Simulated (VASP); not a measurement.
# A VASP study of Ba2CuP2O8 (PBEsol): structure first, properties next, part 2 of 6

What structure and properties does PBEsol give Ba2CuP2O8, and how near are they to the measured ones? The start is a computed cell from the Materials Project.

VASP 6.6.1; PBEsol, no spin polarisation; plane waves and PAW (Ba_sv, Cu, P, O).

Still holding for the runs below: This run has no spin polarisation, although Cu can carry a moment. Its electron count is odd, so without a moment it is a metal by construction. The k-mesh is coarse for a metal. Oxides and halides of Cu are often magnetic insulators, and a metal at this level, without U or exact exchange, may be an artefact.

So far: The starting structure; Full relaxation (PBEsol).

## Step 2: Full relaxation (PBEsol) (continued)

Relaxation path (22 of 29):

```
step  energy less that of the first step (eV)  largest force (eV/Å)  pressure (GPa)  volume (Å³)
   1                                   0.0000                0.6878            0.91       209.48
   2                                   0.0740                1.0478           -3.80       212.27
   4                                  -0.0360                0.2416           -0.20       208.55
   5                                  -0.0361                0.2849           -0.12       208.32
   6                                  -0.0378                0.2049            0.17       207.11
   8                                  -0.0398                0.0792            0.07       207.44
   9                                  -0.0405                0.1508            0.05       207.26
  10                                  -0.0411                0.0455            0.03       207.22
  12                                  -0.0413                0.0289           -0.01       207.20
  13                                  -0.0415                0.0164           -0.04       207.22
  14                                  -0.0415                0.0201           -0.03       207.23
  16                                  -0.0415                0.0321            0.00       207.15
  17                                  -0.0416                0.0286           -0.03       207.14
  18                                  -0.0416                0.0225            0.03       207.09
  20                                  -0.0417                0.0175            0.04       207.01
  21                                  -0.0417                0.0126            0.00       207.04
  22                                  -0.0417                0.0115            0.02       207.03
  24                                  -0.0418                0.0251           -0.03       207.10
  25                                  -0.0418                0.0234           -0.02       207.11
  26                                  -0.0418                0.0161           -0.05       207.12
  28                                  -0.0418                0.0113           -0.03       207.14
  29                                  -0.0418                0.0072            0.01       207.13
```

```
     cell as run  before   after  change
           a (Å)   6.636   6.606  -0.5 %
           b (Å)   6.636   6.606  -0.5 %
           c (Å)   6.916   6.877  -0.6 %
           α (°)  104.45  104.34  -0.1 %
           β (°)  104.45  104.34  -0.1 %
           γ (°)   45.60   45.77  +0.4 %
volume (Å³/atom)   16.11   15.93  -1.1 %
```

The atoms that moved most (Å, as changes of fractional coordinates times the final cell):

```
atom      dx      dy      dz  length
  O6   0.015   0.003  -0.022   0.026
  O9   0.015  -0.003  -0.022   0.026
  O8  -0.015  -0.003   0.022   0.026
  O7  -0.015   0.003   0.022   0.026
 O10  -0.007   0.000  -0.022   0.023
 O13   0.007   0.000   0.022   0.023
 O12   0.018   0.000  -0.009   0.020
 O11  -0.018   0.000   0.009   0.020
```

Final coordinates:

```xyz
13
Lattice="6.0860 -2.5689 0.0062 6.0860 2.5689 0.0062 -1.8552 0.0000 6.6224" Properties=species:S:1:pos:R:3 pbc="T T T"
Ba    8.5953    0.0000    5.2112
Ba    1.7216    0.0000    1.4236
Cu    5.1584    0.0000    3.3174
P    10.0030    0.0000    1.9868
P     0.3138    0.0000    4.6480
O     6.5314   -1.3136    3.7155
O     3.7854   -1.3136    2.9193
O     3.7854    1.3136    2.9193
O     6.5314    1.3136    3.7155
O     8.7742    0.0000    1.0435
O    -0.9744    0.0000    5.4592
O    11.2912    0.0000    1.1756
O     1.5426    0.0000    5.5913
```

This step gave:

```yaml
electrons: 89
bands: 57
irreducible_k_points: 17
symmetry_operations: 4
free_energy_toten: -93.9442 eV
energy_at_zero_smearing: -93.9391 eV
fermi_energy: 2.114 eV
pressure: 0.008301 GPa
metallic: yes
scf_cycles_over_all_ionic_steps: 172
```

It ends with a largest force of 0.007 eV/Å and a pressure of 0.01 GPa.

## Step 3: Second relaxation

A relaxation keeps the plane waves of the cell it began with, so it is repeated from the new cell, on a basis made for it.

The input, INCAR:

```
SYSTEM = Ba2CuP2O8
PREC = Accurate
ENCUT = 520
EDIFF = 1E-06
NELM = 100
ISMEAR = 0
SIGMA = 0.05
LREAL = .FALSE.
ALGO = Normal
GGA = PS
NBANDS = 57
LASPH = .TRUE.
LORBIT = 11
LWAVE = .FALSE.
LCHARG = .FALSE.
KPAR = 4
NCORE = 2
IBRION = 2
NSW = 60
ISIF = 3
EDIFFG = -0.01
```

The input, POSCAR:

```
Ba2CuP2O8
1.0
    6.0860134183     -2.5688745498      0.0062381282
    6.0860134183      2.5688745498      0.0062381282
   -1.8552236620      0.0000000000      6.6223624412
Ba Cu P O
2 1 2 8
Direct
    0.8258499713      0.8258499713      0.7853591777
    0.1741500287      0.1741500287      0.2146408223
    0.5000000000      0.5000000000      0.5000000000
    0.8672792378      0.8672792378      0.2983787913
    0.1327207622      0.1327207622      0.7016212087
    0.8776098226      0.3662394118      0.5598846417
    0.6337605882      0.1223901774      0.4401153583
    0.1223901774      0.6337605882      0.4401153583
    0.3662394118      0.8776098226      0.5598846417
    0.7446555571      0.7446555571      0.1561683971
    0.0455819312      0.0455819312      0.8242725014
    0.9544180688      0.9544180688      0.1757274986
    0.2553444429      0.2553444429      0.8438316029
```

The input, KPOINTS:

```
Automatic mesh
0
Gamma
4 4 3
0 0 0
```

PAW data sets: Ba_sv, Cu, P and O (PBE family, release 64).

The run is started by

```bash
> mpirun -np 8 vasp_std
```

Log:

```text
[banner, memory and clock lines left out]
running    8 mpi-ranks, on    1 nodes
 distrk:  each k-point on    2 cores,    4 groups
 distr:  one band on    2 cores,    1 groups

 POSCAR found type information on POSCAR BaCuP O
 POSCAR found :  4 types and      13 ions
 [... a notice as in an earlier step ...]

 LDA part: xc-table for (Slater+PW92), standard interpolation
 POSCAR, INCAR and KPOINTS ok, starting setup
 FFT: planning ... GRIDC
 FFT: planning ... GRID_SOFT
 FFT: planning ... GRID
 WAVECAR not read
 entering main loop
       N       E                     dE             d eps       ncg     rms          rms(c)
DAV:   1     0.969197402316E+03    0.96920E+03   -0.41629E+04  1938   0.156E+03
DAV:   2     0.213555132638E+02   -0.94784E+03   -0.88157E+03  2282   0.401E+02
DAV:   3    -0.102172220563E+03   -0.12353E+03   -0.12156E+03  2537   0.165E+02
DAV:   4    -0.107810929519E+03   -0.56387E+01   -0.56056E+01  3020   0.345E+01
DAV:   5    -0.108007429596E+03   -0.19650E+00   -0.19630E+00  2756   0.513E+00    0.349E+01
DAV:   6    -0.974819470284E+02    0.10525E+02   -0.12029E+02  2804   0.800E+01    0.214E+01
DAV:   7    -0.940201795184E+02    0.34618E+01   -0.21834E+01  2692   0.111E+02    0.940E+00
DAV:   8    -0.939076197227E+02    0.11256E+00   -0.45351E+00  3188   0.193E+01    0.326E+00
DAV:   9    -0.939161231758E+02   -0.85035E-02   -0.41610E-01  2628   0.275E+00    0.928E-01
DAV:  10    -0.939311827228E+02   -0.15060E-01   -0.28760E-02  2724   0.950E-01    0.395E-01
DAV:  11    -0.939374063837E+02   -0.62237E-02   -0.35464E-03  2588   0.345E-01    0.201E-01
DAV:  12    -0.939406085940E+02   -0.32022E-02   -0.28072E-03  2660   0.334E-01    0.718E-02
DAV:  13    -0.939412415803E+02   -0.63299E-03   -0.52115E-04  2588   0.154E-01    0.288E-02
DAV:  14    -0.939414128300E+02   -0.17125E-03   -0.18136E-04  2628   0.114E-01    0.234E-02
DAV:  15    -0.939414508915E+02   -0.38061E-04   -0.54779E-05  2804   0.991E-02    0.123E-02
DAV:  16    -0.939414578225E+02   -0.69310E-05   -0.19033E-05  2660   0.512E-02    0.720E-03
DAV:  17    -0.939414572703E+02    0.55213E-06   -0.16317E-06  1844   0.174E-02
   1 F= -.93941457E+02 E0= -.93936306E+02  d E =-.939415E+02
 curvature:   0.00 expect dE= 0.000E+00 dE for cont linesearch  0.000E+00
 trial: gam= 0.00000 g(F)=  0.175E-04 g(S)=  0.250E-04 ort = 0.000E+00 (trialstep = 0.100E+01)
 search vector abs. value=  0.425E-04
 reached required accuracy - stopping structural energy minimisation
```

Run time: 29 s. Hardware: 8 MPI ranks of Intel Xeon 6975P-C (Granite Rapids), shared host; peak memory 2.5 GiB.

Parts of OUTCAR (step 3):

```text
  LATTYP: Found a base centered monoclinic cell.
 ALAT       =    12.1720332306
 B/A-ratio  =     0.4220945673
 C/A-ratio  =     0.5650100116
 COS(beta)  =    -0.2687725214

The static configuration has the point symmetry C_2h.

 Found     17 irreducible k-points:

   ENCUT  =  520.0 eV  38.22 Ry    6.18 a.u.  12.28 12.28 12.79*2*pi/ulx,y,z

   NELECT =      89.0000    total number of electrons

 E-fermi :   2.1149

 k-point     1 :       0.0000    0.0000    0.0000
  band No.  band energies     occupation
    ...
     40       0.2975      2.00000
     41       0.3855      2.00000
     42       0.3878      2.00000
     43       0.5393      2.00000
     44       0.9018      2.00000
     45       2.3456      0.00000
     46       5.4459      0.00000
     47       6.8498      0.00000
     48       7.7308      0.00000
     49       8.2807      0.00000
    ...

 k-point     2 :       0.2500   -0.0000   -0.0000
  band No.  band energies     occupation
    ...
     41       0.2973      2.00000
     42       0.5827      2.00000
     43       0.6810      2.00000
     44       0.8326      2.00000
     45       2.0951      1.42561
     46       6.2331      0.00000
     47       7.2114      0.00000
     48       7.6682      0.00000
     49       7.8831      0.00000
     50       7.9981      0.00000
    ...

  Total       -0.0590618     -0.0391621     -0.0407146      0.0000000      0.0000000     -0.0049642
  in kB       -0.4568501     -0.3029234     -0.3149327      0.0000000      0.0000000     -0.0383990
  external PRESSURE =      -0.3582354 kB  Pullay stress =       0.0000000 kB

 POSITION                                       TOTAL-FORCE (eV/Angst)
 -----------------------------------------------------------------------------------
      8.59525      0.00000      5.21124         0.002140     -0.000000      0.002697
      1.72155      0.00000      1.42360        -0.002140     -0.000000     -0.002697
      5.15840      0.00000      3.31742        -0.000000     -0.000000     -0.000000
     10.00299      0.00000      1.98679        -0.000361     -0.000000     -0.002314
      0.31382      0.00000      4.64805         0.000361     -0.000000      0.002314
      6.53137     -1.31365      3.71552        -0.000011      0.005501     -0.002373
      3.78543     -1.31365      2.91932         0.000011      0.005501      0.002373
      3.78543      1.31365      2.91932         0.000011     -0.005501      0.002373
      6.53137      1.31365      3.71552        -0.000011     -0.005501     -0.002373
      8.77424      0.00000      1.04349         0.006845     -0.000000      0.004288
     -0.97439      0.00000      5.45920        -0.005152     -0.000000     -0.000820
     11.29119      0.00000      1.17564         0.005152     -0.000000      0.000820
      1.54256      0.00000      5.59134        -0.006845     -0.000000     -0.004288
 -----------------------------------------------------------------------------------
    total drift:                               -0.000000     -0.000000      0.000000

  FREE ENERGIE OF THE ION-ELECTRON SYSTEM (eV)
  ---------------------------------------------------
  free  energy   TOTEN  =       -93.9414572703 eV

  energy  without entropy=      -93.9311556397  energy(sigma->0) =      -93.93630646

 total charge
# of ion       s       p       d       tot
------------------------------------------
    1        1.994   5.630   0.248   7.872
    2        1.994   5.630   0.248   7.872
    3        0.358   0.367   9.129   9.855
    4        0.920   1.515   0.000   2.434
    5        0.920   1.515   0.000   2.434
    6        1.560   3.545   0.000   5.105
    7        1.560   3.545   0.000   5.105
    8        1.560   3.545   0.000   5.105
    9        1.560   3.545   0.000   5.105
   10        1.565   3.543   0.000   5.108
   11        1.567   3.569   0.000   5.137
   12        1.567   3.569   0.000   5.137
   13        1.565   3.543   0.000   5.108
--------------------------------------------------
tot         18.692  43.060   9.626  71.378

[... 5 parts as in an earlier step ...]

[... 7 further parts left out ...]
```

Little changed from the start: no atom moved by 0.005 Å and no cell edge by 0.1 %.

This step gave:

| Item | Value |
| --- | --- |
| free energy (TOTEN) | -93.9415 eV |
| energy at zero smearing | -93.9363 eV |
| Fermi energy | 2.115 eV |
| pressure | -0.03582 GPa |
| SCF cycles over all ionic steps | 17 |

It ends with a largest force of 0.008 eV/Å and a pressure of -0.04 GPa. The volume moved by under 0.01 %: the run met its threshold at the first step.

(Part 2 of 6 ends here.)

[Lines on the potential files, build, host, timing and source positions are cut from VASP's logs without a mark.]

[Logs are printed without paths, hosts, clocks, repeated set-up lines and the standing remarks that a program may print on its own settings, such as how far it seeks lower states.]

[Hosts, paths, dates, database ids (printed as entryN), source tags and the programs' standing remarks are cut or masked in the printed files.]

[A measured line is paired with the nearest computed mode of its activity, which favours agreement.]

[In band tables of VASP the shares of atoms and orbitals are scaled to a sum of 1 inside the atoms' spheres.]
